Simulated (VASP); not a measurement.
```xyz
4
Lattice="1.8105 -3.2532 0.0000 1.8105 3.2532 0.0000 0.0000 0.0000 5.6995" Properties=species:S:1:pos:R:3 pbc="T T T"
Mn     0.0000     0.0000     2.8497
Mn     0.0000     0.0000     0.0000
As     1.8105     1.0844     1.4249
As     1.9043    -1.0844     4.2746
```
Starting moments (μB, in the order of the record's atoms Mn Mn As As): 3.6 3.6 0.0 0.0.

These are PBE GGA, VASP's PBE PAW potentials (set 64) (plane waves; VASP) values and carry that method's errors. Settings: 400 eV cut-off, 9×9×5 Γ-centred mesh, first-order Methfessel-Paxton smearing of 0.10 eV, potentials Mn_pv As.

The moments were started parallel, and other spin orders were not tried in this run.

**Question.** Which forces act on the atoms, in eV/Å?

**Answer.** 
```json
[
 {"atom": "Mn1", "Fx": "0.297", "Fy": "0.030", "Fz": "-0.039"},
 {"atom": "Mn2", "Fx": "0.297", "Fy": "0.030", "Fz": "0.039"},
 {"atom": "As3", "Fx": "0.066", "Fy": "0.165", "Fz": "0.000"},
 {"atom": "As4", "Fx": "-0.659", "Fy": "-0.226", "Fz": "0.000"}
]
```

**Question.** Give the stress tensor in GPa (positive for a compressed cell).

**Answer.** 
```
-0.77   1.13   0.00
 1.13  -4.01   0.00
 0.00   0.00  -5.46
```
The pressure is its mean diagonal, -3.41 GPa.

The compound is MnAs in the NiAs type structure. The cell was not relaxed at this level, atoms are displaced from their ideal sites.
